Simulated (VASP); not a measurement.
Setup of a PBE GGA run with VASP's PBE PAW potentials (set 64).

VASP input:

POSCAR:
```
PtS2
1
    1.7997510000    -3.0709370000     0.0000000000
    1.7997510000     3.0709370000     0.0000000000
    0.0000000000     0.0000000000     5.1381910000
Pt S
1 2
Direct
  0.0000000000   0.0000000000   0.0000000000
  0.3333330000   0.6666670000   0.2300000000
  0.6806350000   0.3473010000   0.7700000000
```

**INCAR**
```
SYSTEM = PtS2
PREC = Accurate; ENCUT = 400; LREAL = .FALSE.
LASPH = .TRUE.
EDIFF = 1E-6; NELM = 100; ALGO = Normal
LMAXMIX = 6
ISMEAR = 0; SIGMA = 0.05
GGA = PE
ISIF = 2
LWAVE = .FALSE.; LCHARG = .FALSE.
```

KPOINTS:
```
Automatic mesh
0
Gamma
7 7 4
0 0 0
```

POTCAR, in this order: Pt S (PBE.64 set). Program: vasp_std.

Q: What will the output report for the number of irreducible k-points (NKPTS), number of bands (NBANDS), largest plane-wave count, number of space-group operations, FFT grid (NGX, NGY, NGZ)?

A: 
```json
{
  "number of irreducible k-points (NKPTS)": "99",
  "number of bands (NBANDS)": "15",
  "largest_plane_wave_count": "1046",
  "number_of_space_group_operations": "1",
  "FFT grid (NGX, NGY, NGZ)": "24 × 24 × 36"
}
```

The compound is PtS2 in the 1T layered structure. The cell was not relaxed at this level: it is slightly distorted from hexagonal, and the second S atom is displaced from its ideal site.
